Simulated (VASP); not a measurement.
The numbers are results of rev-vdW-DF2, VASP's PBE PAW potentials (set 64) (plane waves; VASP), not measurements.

The input files of a VASP run:

File POSCAR:
```
WC
1.0
  1.4581040455  -2.5255103650   0.0000000000
  1.4581040455   2.5255103650   0.0000000000
  0.0000000000   0.0000000000   2.8439427996
W C
1 1
Cart
  0.0000000000   0.0000000000   0.0000000000
  1.4581040455   0.8418384720   1.4219713998
```

File KPOINTS:
```
k-points along high-symmetry lines
10
Line-mode
Reciprocal
  0.000000   0.000000   0.000000 ! GAMMA
  0.500000  -0.000000   0.000000 ! M

  0.500000  -0.000000   0.000000 ! M
  0.333333   0.333333   0.000000 ! K

  0.333333   0.333333   0.000000 ! K
  0.000000   0.000000   0.000000 ! GAMMA

  0.000000   0.000000   0.000000 ! GAMMA
  0.000000   0.000000   0.500000 ! A

  0.000000   0.000000   0.500000 ! A
  0.500000  -0.000000   0.500000 ! L

  0.500000  -0.000000   0.500000 ! L
  0.333333   0.333333   0.500000 ! H

  0.333333   0.333333   0.500000 ! H
  0.000000   0.000000   0.500000 ! A

  0.500000  -0.000000   0.500000 ! L
  0.500000  -0.000000   0.000000 ! M

  0.333333   0.333333   0.500000 ! H
  0.333333   0.333333   0.000000 ! K
```

**INCAR**
```
! general
SYSTEM   = WC
PREC     = Accurate
ENCUT    = 520
LREAL    = .FALSE.
LASPH    = .TRUE.   ! aspherical one-centre terms
ICHARG   = 11   ! fixed density

! electronic loop
EDIFF    = 1E-7   ! SCF stop (eV)
NELM     = 100
ALGO     = Normal   ! blocked Davidson
LMAXMIX  = 6   ! l cut-off of mixed one-centre charges

! smearing
ISMEAR   = 0   ! Gaussian
SIGMA    = 0.05

! functional
GGA      = MK
LUSE_VDW = .TRUE.
AGGAC    = 0.0
PARAM1   = 0.1234568
PARAM2   = 0.7114
ZAB_VDW  = -1.8867

! output
LWAVE    = .FALSE.
LCHARG   = .FALSE.
LORBIT   = 11   ! lm-projected
```

POTCAR, in this order: W_sv C (PBE.64 set). Program: vasp_std. Read from the step before: CHGCAR.

Output of the run:

### OSZICAR
```
       N       E                     dE             d eps       ncg     rms          rms(c)
DAV:   1     0.118621313436E+03    0.11862E+03   -0.99796E+03  2340   0.156E+03
DAV:   2    -0.143837228867E+02   -0.13301E+03   -0.12935E+03  2655   0.384E+02
DAV:   3    -0.180565121733E+02   -0.36728E+01   -0.36279E+01  2888   0.594E+01
DAV:   4    -0.180942709933E+02   -0.37759E-01   -0.37701E-01  2580   0.623E+00
DAV:   5    -0.180946137557E+02   -0.34276E-03   -0.34273E-03  2735   0.617E-01
DAV:   6    -0.180946195934E+02   -0.58377E-05   -0.58384E-05  2620   0.810E-02
DAV:   7    -0.180946197348E+02   -0.14134E-06   -0.14178E-06  2865   0.119E-02
DAV:   8    -0.180946197386E+02   -0.38290E-08   -0.34648E-08  1766   0.189E-03
   1 F= -.18094620E+02 E0= -.18093741E+02  d E =-.175811E-02
```

OUTCAR:
```
 val. band max:       11.0990597639   @ k =   0.0000   0.0000   0.1667

 cond. band min:      11.1239645455   @ k =   0.5000   0.0000   0.5000



 k-point     1 :       0.0000    0.0000    0.0000
  band No.  band energies     occupation
      1     -63.2089      2.00000
      2     -27.1772      2.00000
      3     -27.0818      2.00000
      4     -27.0818      2.00000
      5      -3.4649      2.00000
      6       6.5978      2.00000
      7       7.5481      2.00000
      8       7.5481      2.00000
      9      10.9480      2.00000
     10      14.0099      0.00000
     11      14.0099      0.00000
     12      16.3931      0.00000
     13      16.3932      0.00000

 k-point     2 :       0.0556    0.0000    0.0000
  band No.  band energies     occupation
      1     -63.2073      2.00000
      2     -27.1740      2.00000
      3     -27.1067      2.00000
      4     -27.0874      2.00000
      5      -3.3844      2.00000
      6       6.6293      2.00000
      7       7.4284      2.00000
      8       7.6233      2.00000
      9      10.6922      2.00000
     10      13.9810      0.00000
     11      14.2928      0.00000
     12      16.2224      0.00000
     13      16.3357      0.00000

 k-point     3 :       0.1111    0.0000    0.0000
  band No.  band energies     occupation
      1     -63.2025      2.00000
      2     -27.1779      2.00000
      3     -27.1648      2.00000
      4     -27.1036      2.00000
      5      -3.1491      2.00000
      6       6.6041      2.00000
      7       7.2296      2.00000
      8       7.8433      2.00000
      9      10.1199      2.00000
     10      13.8990      0.00000
     11      14.9362      0.00000
     12      15.7818      0.00000
     13      16.1789      0.00000

 k-point     4 :       0.1667    0.0000    0.0000
  band No.  band energies     occupation
      1     -63.1951      2.00000
      2     -27.2856      2.00000
      3     -27.1508      2.00000
      4     -27.1284      2.00000
...
```

The density is held fixed in this step, so its total energy and stress have no physical meaning. Unless said otherwise, spin-orbit coupling is left out, though it shifts the bands of the heavy elements here.

The compound is WC in the wc structure. It was relaxed first. It is a metal at this level: the "val. band max" and "cond. band min" in the log are not the edges of a gap.
